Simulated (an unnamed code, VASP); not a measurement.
**TiSeS in two plane-wave programs**

Wanted: the spread between two codes on one cell, functional and k mesh. The cell is taken from a series of runs on this material, whose earlier steps may have relaxed, scaled, displaced or heated it; both programs get it as it stands.

Main program and level: unnamed code; plane waves, with VASP 6.6.1 beside it; PBEsol.

## 1. Starting point

The cell holds 3 atoms: 1 Ti, 1 S and 1 Se. Cell: a = 3.546 Å, b = 3.546 Å, c = 30.000 Å, α = 90.0°, β = 90.0°, γ = 120.0°. Vacuum lies along c.

Structure file:

```cif
data_structure
_symmetry_space_group_name_H-M 'P 1'
_symmetry_Int_Tables_number 1
_cell_length_a 3.5463
_cell_length_b 3.5463
_cell_length_c 30.0000
_cell_angle_alpha 90.000
_cell_angle_beta 90.000
_cell_angle_gamma 120.000
_cell_volume 326.75
loop_
_atom_site_label
_atom_site_type_symbol
_atom_site_fract_x
_atom_site_fract_y
_atom_site_fract_z
_atom_site_occupancy
Ti1 Ti 0.00000 0.00000 0.33551 1
S2 S 0.33333 0.66667 0.37800 1
Se3 Se 0.66667 0.33333 0.28315 1
```

## 2. The unnamed code: zone-centre phonons, PBEsol

The unnamed code runs on its PAW soft_1 files.

Second derivatives magnify differences that forces hide, and they need a tight electronic threshold.

The input, input.yaml:

```yaml
crystal:
  lattice:
    - [3.5463431965, 0.0, 0.0]
    - [-1.7731715983, 3.0712232987, 0.0]
    - [0.0, 0.0, 30.0]
  atoms:
    - { symbol: Ti, position: [0.0, 0.0, 0.3355106174] }
    - { symbol: S, position: [0.3333333333, 0.6666666667, 0.3780045322] }
    - { symbol: Se, position: [0.6666666667, 0.3333333333, 0.283151517] }
  periodic: [true, true, false]
kpoints:
  mp_grid: { grid: [15, 15, 1] }
hamiltonian:
  xc: pbesol
  pseudopotentials: { kind: paw, paw: { folder: soft_1 }, xc_functional: pbe }
scf:
  occupations: { method: methfessel_paxton, width: 0.2 }
output:
  eigenvalues: true
phonons:
  method: dfpt
```

Started as:

```
> dft run input.yaml --threads 8 --pin off --max-ram 16384MiB --backend cpu --events-out ev --progress --plain --runs-dir out
```

Numbers of over 12 decimals in the logs are rounded to 6 here.

Output:

```text
Engine: dft, x86_64-unknown-linux-gnu
Pseudopotentials: kind: paw
Pseudopotential: Ti, paw, valence charge 12, recommended cutoff 420 eV (normal), soft_1/Ti.paw
Pseudopotential: S, paw, valence charge 6, recommended cutoff 420 eV (normal), soft_1/S.paw
Pseudopotential: Se, paw, valence charge 16, recommended cutoff 420 eV (normal), soft_1/Se.paw
Functional definition: PBEsol
  exchange = pbesol_x
  correlation = pbesol_c
Crystal: 3 atoms, lattice volume = 326.748 Å³
Basis set: ecut = 420 eV, 6311 PW (Γ), exchange–correlation on 48×48×432 points (8 copies of the dense FFT grid, shifted against one another)
Bands: 21, of which v1, the nominal top of the filled ones, is band 17 counted from 1 (16 counted from 0)
Symmetry: 6 space group operations
k-points: 64 of 225 (irreducible under 2 space group operations, time reversal used)
Non-local potential: Ti, projectors of the file, l = 0: 3, l = 1: 2, l = 2: 3, l = 3: 1
Non-local potential: S, projectors of the file, l = 0: 2, l = 1: 2, l = 2: 1
Non-local potential: Se, projectors of the file, l = 0: 2, l = 1: 2, l = 2: 3, l = 3: 1
PAW form: soft (Blöchl's): semilocal exchange-correlation on the pseudo side does not see the compensation charge
PAW frozen core: Ti, regenerated for the run's functional, and the local potential with it (the file was generated under x = pbe(κ = 0.804, μ = 0.219515), c = pbe(β = 0.066725))
PAW frozen core: S, regenerated for the run's functional, and the local potential with it (the file was generated under x = pbe(κ = 0.804, μ = 0.219515), c = pbe(β = 0.066725))
PAW frozen core: Se, regenerated for the run's functional, and the local potential with it (the file was generated under x = pbe(κ = 0.804, μ = 0.219515), c = pbe(β = 0.066725))
PAW one-centre angular grid: Ti, 590 points (default); XC on 64 Gauss nodes
PAW one-centre angular grid: S, 110 points (default); XC on 64 Gauss nodes
PAW one-centre angular grid: Se, 590 points (default); XC on 64 Gauss nodes
Initial density: superposition of atomic densities (neutral atoms: chi_scale 0, normalization atom)
Initial wavefunctions: pseudopotential atomic-orbital guess
Functional: x = pbesol(κ = 0.804, μ = 0.123457), c = pbesol(β = 0.046)
SCF iter   1: F=—  HF=-8787.408830 eV  |F-HF|=—  |Δ(HF+E_count)|=         —  Δρ=2.80e-2  dr2=3.25e0  ethr=3.10e-3  ⟨swp⟩=13.8  Hψ=10449  notcnv=0
preconditioner: auto → none  [insulator: Δε(μ)=0.679 eV  Ē_g=7.515 eV  σ=0.200 eV  W_gap=1.04  n_scr=16 (ndim 8)  ℏωp=8.2 eV  f_vac=0.771  D(μ)=-0.02/eV (n_scr^D=0)  ε∞_Penn≈2.2]
SCF iter   2: F=—  HF=-8788.240191 eV  |F-HF|=—  |Δ(HF+E_count)|=   8.31e-1  S|Δr|=    0.00e0  Δρ=6.02e-2  dr2=2.24e1  ethr=3.10e-3  ⟨swp⟩=4.8  Hψ=4111  notcnv=0  recentre
preconditioner: auto → LDOS  [metal: Δε(μ)=0.010 eV  Ē_g=5.752 eV  σ=0.200 eV  W_gap=0.04  n_scr=16 (ndim 8)  ℏωp=8.2 eV  f_vac=0.777  D(μ)=3.59/eV (n_scr^D=12)  β→1.0]
SCF iter   3: F=—  HF=-8786.884898 eV  |F-HF|=—  |Δ(HF+E_count)|=    1.36e0  S|Δr|=    0.00e0  Δρ=1.76e-2  dr2=1.28e0  ethr=3.10e-3  ⟨swp⟩=4.5  Hψ=3946  notcnv=0
SCF iter   4: F=—  HF=-8786.640891 eV  |F-HF|=—  |Δ(HF+E_count)|=   2.44e-1  S|Δr|=    0.00e0  Δρ=3.31e-3  dr2=1.46e-1  ethr=3.10e-3  ⟨swp⟩=3.0  Hψ=2532  notcnv=0
SCF iter   5: F=—  HF=-8786.630593 eV  |F-HF|=—  |Δ(HF+E_count)|=   1.03e-2  S|Δr|=    0.00e0  Δρ=1.55e-3  dr2=6.33e-2  ethr=4.29e-4  ⟨swp⟩=3.0  Hψ=2239  notcnv=0
SCF iter   6: F=—  HF=-8786.625209 eV  |F-HF|=—  |Δ(HF+E_count)|=   5.38e-3  S|Δr|=    0.00e0  Δρ=3.78e-4  dr2=1.59e-3  ethr=1.86e-4  ⟨swp⟩=2.2  Hψ=1820  notcnv=0
SCF iter   7: F=—  HF=-8786.624836 eV  |F-HF|=—  |Δ(HF+E_count)|=   3.73e-4  S|Δr|=    0.00e0  Δρ=1.48e-4  dr2=4.28e-4  ethr=4.69e-6  ⟨swp⟩=3.0  Hψ=2415  notcnv=0
SCF iter   8: F=—  HF=-8786.624827 eV  |F-HF|=—  |Δ(HF+E_count)|=   9.39e-6  S|Δr|=    0.00e0  Δρ=2.31e-5  dr2=4.27e-6  ethr=1.26e-6  ⟨swp⟩=2.5  Hψ=1978  notcnv=0
SCF iter   9: F=—  HF=-8786.624828 eV  |F-HF|=—  |Δ(HF+E_count)|=   1.19e-6  S|Δr|=    0.00e0  Δρ=6.85e-6  dr2=2.71e-7  ethr=1.26e-8  ⟨swp⟩=3.6  Hψ=2876  notcnv=0
SCF iter  10: F=—  HF=-8786.624886 eV  |F-HF|=—  |Δ(HF+E_count)|=   5.80e-5  S|Δr|=    0.00e0  Δρ=1.78e-6  dr2=2.11e-8  ethr=7.98e-10  ⟨swp⟩=3.3  Hψ=2681  notcnv=0
SCF iter  11: F=—  HF=-8786.624886 eV  |F-HF|=—  |Δ(HF+E_count)|=   3.30e-8  S|Δr|=    0.00e0  Δρ=5.54e-7  dr2=2.53e-9  ethr=6.20e-11  ⟨swp⟩=3.7  Hψ=3016  notcnv=0
SCF iter  12: F=—  HF=-8786.624886 eV  |F-HF|=—  |Δ(HF+E_count)|=   3.06e-9  S|Δr|=    0.00e0  Δρ=1.62e-7  dr2=4.22e-10  ethr=7.44e-12  ⟨swp⟩=2.5  Hψ=1991  notcnv=0
SCF iter  13: F=—  HF=-8786.624886 eV  |F-HF|=—  |Δ(HF+E_count)|=  7.13e-10  S|Δr|=    0.00e0  Δρ=4.12e-8  dr2=1.10e-11  ethr=1.24e-12  ⟨swp⟩=2.7  Hψ=2121  notcnv=0
SCF iter  14: F=-8786.624886 eV  HF=-8786.624886 eV  |F-HF|=3.64e-11  |Δ(HF+E_count)|=  7.53e-10  S|Δr|=    0.00e0  Δρ=1.01e-8  dr2=4.16e-13  ethr=1.00e-12  ⟨swp⟩=13.4  Hψ=9571  notcnv=0
SCF 1 converged in 14 iterations: F = -8786.624886 eV  dr2 = 4.16e-13
  greatest PAW one-centre occupation: 1.000 electrons in one spin orbital (limit 2), on the Se atom at site 2 (counted from 0), in its partial waves of l = 2
DFPT response loops at Γ: preconditioner auto → none (partly filled bands, converged f_vac=0.779); β = 0.50; Broyden in place of MSR1
SCF converged after 14 iterations
Stability not checked: this state was not tested for a lower state beside it, because cold or Methfessel-Paxton smearing, or corrected tetrahedra, fill the levels in a way that the test cannot read (fill_not_monotonic; see scf.lower_state_search)
Free energy (F): -8786.624886 eV
Harris-Foulkes:  -8786.624886 eV  (|F-HF|=3.64e-11)
Internal energy: -8786.629856 eV  (E = F + TS)
E sigma→0 (E₀):  -8786.626128 eV
Entropy (-TS):   0.004970 eV (1.657 meV/atom)
Fermi energy:    -5.473959 eV
Step filling:    the computed levels leave a gap of 0.0000 eV = 0.0 smearing widths at the electron count; against every level under it full and every level over it empty, smearing changes F+E_penalty+E_count by +1.084 meV and its σ→0 estimate by -0.158 meV
--- Per-component energies (eV) ---
  E_band       = -1061.754651
  E_kinetic    = 493.857021
  E_local      = -62670.320297  (includes V_loc(G=0)·N_el)
  E_nonlocal   = -257.670561
  E_hartree    = 31029.880101
  E_xc         = -287.307365
  E_vxc        = -317.129188  (∫ρ·V_xc dr)
  E_paw        = -3694.503052  (= ΣΔE_a)
  E_vpaw       = -370.251320  (= ΣTr[D̂ρ^β])
  E_aug_tail   = -0.000456  (compensation charges beyond the density's cutoff)
  E_ewald      = 26598.224969
  E_core_change = 1.209786  (= ΣΔE_core)
  E_smearing   = 0.004970  (= −TS)
  E_closure    = 0.000000  (closes the sum)
  Σ components = -8786.624886   (vs F -8786.624886, Δ=0.00e0)
--- Band table (eV; the first three rows and the last of 64) ---
  k-point 0: bands = [... 13 lower, -8.5049, -6.8603, -5.3853, -5.3853, -5.2479, -5.2479, -4.4703, -2.0057]
  k-point 1: bands = [... 13 lower, -8.4889, -6.7469, -5.9392, -5.7443, -5.0664, -4.9026, -4.3450, -2.2546]
  k-point 2: bands = [... 13 lower, -8.4467, -6.8316, -6.4818, -6.1333, -5.0650, -4.5633, -4.1603, -2.6852]
  k-point 63: bands = [... 13 lower, -8.6801, -8.3914, -7.8297, -7.1374, -4.8311, -4.2610, -4.1770, -2.9220]
--- Phonons (Γ-DFPT): 6 representative perturbations + reference, on 64 of 225 k-points (Σ response iterations 29) ---
  k mesh reduced under 2 symmetry operations, with k and −k counted as one. Each operation leaves every solved perturbation unchanged. A smaller set is not used because it would not reduce the number of displacements times k-points to solve
  ASR residual: 5.480e-5 → 0.000e0 eV/Å²; symmetrization residual: 3.167e-5 eV/Å²
  ASR residual per site (eV/Å²): 5.48e-5 4.28e-5 4.42e-6
  Γ frequencies (cm⁻¹): 0.00 0.00 0.00 118.17 118.17 221.29 221.29 237.16 335.89
  non-analytic LO–TO correction: not included (Born effective charges unavailable; polar crystals: no LO–TO splitting at Γ)
```

It took 42 s on 8 threads of Intel Xeon Platinum 8581C at 2.10GHz (Emerald Rapids), shared host; peak memory 2 GiB.

(Continued in part 2 of 2.)

[Lines on the potential files, build, host, timing and source positions are cut from VASP's logs without a mark.]

[Logs are printed without paths, hosts, clocks, repeated set-up lines and the standing remarks that a program may print on its own settings, such as how far it seeks lower states.]

[Hosts, paths, dates, database ids (printed as entryN), source tags and the programs' standing remarks are cut or masked in the printed files.]

[VASP runs that did not converge can be left out without a line of their own.]
